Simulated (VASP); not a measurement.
**VASP 6.6.1 run: Li$_{2}$S**

INCAR

```
LCHARG = .FALSE.
SIGMA = 0.02
ENCUT = 520
METAGGA = RSCAN
NBANDS = 13
NSW = 0
ISMEAR = -1
LREAL = .FALSE.
NELM = 52
LASPH = .TRUE.
ISIF = 2
IBRION = -1
LWAVE = .FALSE.
PREC = Accurate
EDIFF = 1E-7
```

KPOINTS

```
KPOINTS created by Atomic Simulation Environment
0
Gamma
6 6 6
0 0 0
```

POSCAR

```
S  Li
 1.0000000000000000
    -0.0364000000000000    2.8296999999999999    2.8776000000000002
     2.7368999999999999    0.0971000000000000    2.7440000000000002
     2.8372000000000002    2.7965000000000000   -0.0032000000000000
 S   Li
   1   2
Cartesian
  5.5098228799999998  3.0130173800000000  2.8944015200000002
  1.4164843600000001  1.2428046399999999  1.5698376800000002
  4.0048150400000004  4.3874946599999998  3.9826351999999998
```

The recommended PBE PAW datasets give the neutral cell 12 valence electrons.

Command

```
mpirun -np 1 vasp_std
```

OSZICAR

```
N       E                     dE             d eps       ncg     rms          rms(c)
DAV:   1     0.408264612471E+02    0.40826E+02   -0.55098E+03  2912   0.935E+02
DAV:   2    -0.133155702853E+02   -0.54142E+02   -0.51309E+02  3575   0.201E+02
DAV:   3    -0.212913041438E+02   -0.79757E+01   -0.79122E+01  5665   0.506E+01
DAV:   4    -0.214406936262E+02   -0.14939E+00   -0.14934E+00  3602   0.104E+01
DAV:   5    -0.214438642322E+02   -0.31706E-02   -0.31705E-02  4731   0.125E+00    0.427E+00
DAV:   6    -0.193058214060E+02    0.21380E+01   -0.82975E-01  3982   0.578E+00    0.439E+00
DAV:   7    -0.192976858726E+02    0.81355E-02   -0.27514E-01  3392   0.270E+00    0.260E+00
DAV:   8    -0.193112222659E+02   -0.13536E-01   -0.21844E-02  3777   0.994E-01    0.405E-01
DAV:   9    -0.193116987075E+02   -0.47644E-03   -0.29754E-03  3628   0.398E-01    0.260E-01
DAV:  10    -0.193116310130E+02    0.67695E-04   -0.30481E-04  4109   0.143E-01    0.955E-02
DAV:  11    -0.193115658443E+02    0.65169E-04   -0.10746E-04  3232   0.114E-01    0.140E-02
DAV:  12    -0.193115614406E+02    0.44036E-05   -0.37301E-06  4205   0.205E-02    0.202E-02
DAV:  13    -0.193115462018E+02    0.15239E-04   -0.29471E-06  3317   0.242E-02    0.212E-03
DAV:  14    -0.193115461307E+02    0.71126E-07   -0.29690E-07  4036   0.662E-03
   1 F= -.19311546E+02 E0= -.19311546E+02  d E =-.315562E-14
```

From OUTCAR

```
k-points           NKPTS =    112   k-points in BZ     NKDIM =    112   number of bands    NBANDS=     13

   NELECT =      12.0000    total number of electrons

   dimension x,y,z NGX =    30 NGY =   30 NGZ =   30
   dimension x,y,z NGXF=    60 NGYF=   60 NGZF=   60

  energy-cutoff  :      520.00
  volume of cell :       43.57
      direct lattice vectors                 reciprocal lattice vectors
    -0.036400000  2.829700000  2.877600000    -0.176145369  0.178902767  0.169358892
     2.736900000  0.097100000  2.744000000     0.184921911 -0.187399701  0.186619436
     2.837200000  2.796500000 -0.003200000     0.171815710  0.183070034 -0.177849313

 k-points in reciprocal lattice and weights: KPOINTS created by Atomic Simulation Env
   0.00000000  0.00000000  0.00000000       0.005
   0.16666667  0.00000000 -0.00000000       0.009
   0.33333333  0.00000000 -0.00000000       0.009
   0.50000000  0.00000000 -0.00000000       0.005
   0.00000000  0.16666667 -0.00000000       0.009
   0.16666667  0.16666667  0.00000000       0.009
   0.33333333  0.16666667  0.00000000       0.009
   0.50000000  0.16666667 -0.00000000       0.009
   ...

 E-fermi :   2.2729

 k-point     1 :       0.0000    0.0000    0.0000
  band No.  band energies     occupation
      1     -43.9854      2.00000
      2     -43.9063      2.00000
      3     -10.1375      2.00000
      4       0.9330      2.00000
      5       1.4635      2.00000
      6       1.7091      2.00000
      7       6.3637      0.00000
      8       8.1449      0.00000
      9       8.4502      0.00000
     10       9.7633      0.00000
     11      13.2318      0.00000
     12      13.4713      0.00000
     13      14.4039      0.00000

 k-point     2 :       0.1667    0.0000   -0.0000
  band No.  band energies     occupation
      1     -43.9802      2.00000
      2     -43.9110      2.00000
      3     -10.0469      2.00000
      4       0.3037      2.00000
      5       1.0230      2.00000
      6       1.6142      2.00000
      7       7.1973      0.00000
      8       8.4705      0.00000
      9       8.8293      0.00000
     10      10.1814      0.00000
     11      12.2335      0.00000
     12      12.4758      0.00000
     13      15.1690      0.00000

 k-point     3 :       0.3333    0.0000   -0.0000
  band No.  band energies     occupation
      1     -43.9662      2.00000
      2     -43.9239      2.00000
      3      -9.8490      2.00000
      4      -1.0091      2.00000
      5       0.7385      2.00000
      6       1.4668      2.00000
      7       8.0724      0.00000
      8       8.3473      0.00000
      9      10.0358      0.00000
     10      10.3280      0.00000
     11      12.8361      0.00000
     12      13.1544      0.00000
     13      15.8801      0.00000

 k-point     4 :       0.5000    0.0000   -0.0000
  band No.  band energies     occupation
      1     -43.9535      2.00000
      2     -43.9361      2.00000
      3      -9.7400      2.00000
      4      -1.5649      2.00000
      5       0.6261      2.00000
      6       1.4031      2.00000
      7       8.0819      0.00000
      8       8.3955      0.00000
      9      10.0784      0.00000
     10      10.7654      0.00000
     11      14.8671      0.00000
     12      15.1891      0.00000
     13      15.3787      0.00000

 ...

  Total        2.0692754      2.2041273      2.0044553     -1.8291471     -1.2659616      1.8136516
  in kB       76.0998130     81.0591340     73.7159842    -67.2688380    -46.5570883     66.6989746
  external PRESSURE =      76.9583104 kB  Pullay stress =       0.0000000 kB

 POSITION                                       TOTAL-FORCE (eV/Angst)
 -----------------------------------------------------------------------------------
      5.50982      3.01302      2.89440         0.011398     -0.315683     -0.387537
      1.41648      1.24280      1.56984        -0.791255      1.254864     -1.051008
      4.00482      4.38749      3.98264         0.779857     -0.939180      1.438545
 -----------------------------------------------------------------------------------
    total drift:                                0.022289     -0.004328      0.034591

  FREE ENERGIE OF THE ION-ELECTRON SYSTEM (eV)
  ---------------------------------------------------
  free  energy   TOTEN  =       -19.3115461307 eV

  energy  without entropy=      -19.3115461307  energy(sigma->0) =      -19.31154613
```

It converged. Results: gap between bands v and c on the k mesh 3.49 eV; least direct gap on the k mesh 4.65 eV; pressure 7.7 GPa; largest force 1.89 eV/Å. Band v is the last that the valence electrons fill when counted band by band, and c is the next.

On sound settings PBE gives a gap of 3.06 eV on its mesh and a pressure of 8.2 GPa for the intended cell.

The run took about 3.3 min on one core of a shared host (Intel Xeon Platinum 8488C) and held 0.19 GiB at most.
